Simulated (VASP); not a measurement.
Computed with PBE GGA, VASP's PBE PAW potentials (set 64) (plane waves; VASP 6.6.1).

A VASP calculation is set up with these files.

**POSCAR**
```
Pt, (111) planes slid
20.3689170
  0.1360827873   0.0000000000   0.0000000000
 -0.0680413691   0.1178511356   0.0000000000
 -0.0085051650  -0.0049104722   1.0000000000
Pt
9
Cart
 -0.0000000340  -0.0000000196   0.0001000000
  0.0680413775   0.0392836962   0.1112110000
  0.0000000016   0.0785674121   0.2223220000
 -0.0000000051  -0.0000000076   0.3334330000
  0.0680414064   0.0392837082   0.4445440000
  0.0000000220   0.0785674192   0.5556560000
  0.0000000153  -0.0000000005   0.6667670000
  0.0680414268   0.0392837153   0.7778780000
  0.0000000510   0.0785674312   0.8889890000
```

KPOINTS:
```
Automatic
0
Gamma
14 14 2
0 0 0
```

**INCAR**
```
SYSTEM = Pt, (111) planes slid
PREC = Normal; ENCUT = 400; LREAL = Auto
LASPH = .TRUE.; SYMPREC = 1E-4
EDIFF = 1E-6; NELM = 100; NELMIN = 4
ALGO = Normal; LMAXMIX = 6
ISMEAR = 1; SIGMA = 0.1
GGA = PE
LWAVE = .FALSE.; LCHARG = .FALSE.; LORBIT = 11
LVHAR = .TRUE.
```

POTCAR, in this order: Pt (PBE.64 set). Program: vasp_std. Read from the step before: WAVECAR.

The resulting files:

OSZICAR:
```
       N       E                     dE             d eps       ncg     rms          rms(c)
DAV:   1    -0.547399049808E+02   -0.54740E+02   -0.32043E-02 16286   0.926E-01    0.129E+00
DAV:   2    -0.572674915004E+02   -0.25276E+01   -0.79126E+00 17972   0.166E+01    0.165E+01
DAV:   3    -0.547810504938E+02    0.24864E+01   -0.53810E+00 18724   0.130E+01    0.297E+00
DAV:   4    -0.547317314120E+02    0.49319E-01   -0.17606E-01 13308   0.219E+00    0.617E-01
DAV:   5    -0.547304105249E+02    0.13209E-02   -0.17416E-02 13876   0.688E-01    0.257E-01
DAV:   6    -0.547303561515E+02    0.54373E-04   -0.26240E-03 13214   0.302E-01    0.223E-01
DAV:   7    -0.547300542415E+02    0.30191E-03   -0.13684E-03 13536   0.209E-01    0.636E-02
DAV:   8    -0.547300565542E+02   -0.23127E-05   -0.27968E-05 13200   0.244E-02    0.585E-02
DAV:   9    -0.547300482014E+02    0.83528E-05   -0.13879E-05 11646   0.214E-02    0.411E-02
DAV:  10    -0.547300427507E+02    0.54507E-05   -0.20055E-05 13366   0.259E-02    0.183E-02
DAV:  11    -0.547300428463E+02   -0.95591E-07   -0.11192E-06  6772   0.596E-03
   1 F= -.54730043E+02 E0= -.54728855E+02  d E =-.356330E-02
```

**OUTCAR**
```
------------------------ aborting loop because EDIFF is reached ----------------------------------------
  FORCE on cell =-STRESS in cart. coord.  units (eV):
  Direction    XX          YY          ZZ          XY          YZ          ZX
  --------------------------------------------------------------------------------------
  Total        8.2440435      8.0912456      8.7263103      0.1323267      0.3145350      0.5447911
  in kB       97.4563343     95.6500456    103.1574148      1.5642895      3.7182521      6.4402062
  external PRESSURE =      98.7545983 kB  Pullay stress =       0.0000000 kB
  volume of cell :      135.53
      direct lattice vectors                 reciprocal lattice vectors
     2.771859000  0.000000000  0.000000000     0.360768712  0.208289864  0.004091199
    -1.385929000  2.400500000  0.000000000     0.000000000  0.416579879  0.002045604
    -0.173241000 -0.100021000 20.368917000     0.000000000  0.000000000  0.049094412
 POSITION                                       TOTAL-FORCE (eV/Angst)
 -----------------------------------------------------------------------------------
     -0.00000     -0.00000      0.00204         0.282028      0.162829      0.123800
      1.38593      0.80017      2.26525        -0.042473     -0.024522      0.010361
      0.00000      1.60033      4.52846         0.004075      0.002353      0.001225
     -0.00000     -0.00000      6.79167         0.014904      0.008605     -0.000092
      1.38593      0.80017      9.05488        -0.000000      0.000000      0.000000
      0.00000      1.60033     11.31811        -0.014904     -0.008605      0.000092
      0.00000     -0.00000     13.58132        -0.004075     -0.002353     -0.001225
      1.38593      0.80017     15.84453         0.042473      0.024522     -0.010361
      0.00000      1.60033     18.10774        -0.282028     -0.162829     -0.123800
 -----------------------------------------------------------------------------------
    total drift:                               -0.000127     -0.000074      0.002023
  FREE ENERGIE OF THE ION-ELECTRON SYSTEM (eV)
  ---------------------------------------------------
  free  energy   TOTEN  =       -54.7300428463 eV

  energy  without entropy=      -54.7264795492  energy(sigma->0) =      -54.72885508

 total charge

# of ion       s       p       d       tot
------------------------------------------
    1        0.642   0.616   8.048   9.306
    2        0.640   0.616   8.046   9.302
    3        0.640   0.616   8.046   9.302
    4        0.640   0.616   8.046   9.301
    5        0.640   0.616   8.046   9.301
    6        0.640   0.616   8.046   9.301
    7        0.640   0.616   8.046   9.302
    8        0.640   0.616   8.046   9.302
    9        0.642   0.616   8.048   9.306
--------------------------------------------------
tot          5.762   5.542  72.419  83.723
```
(Selected blocks of OUTCAR.)

The cell is a supercell, built from Pt (fcc). VASP warned that the highest band is occupied, so more bands are needed.
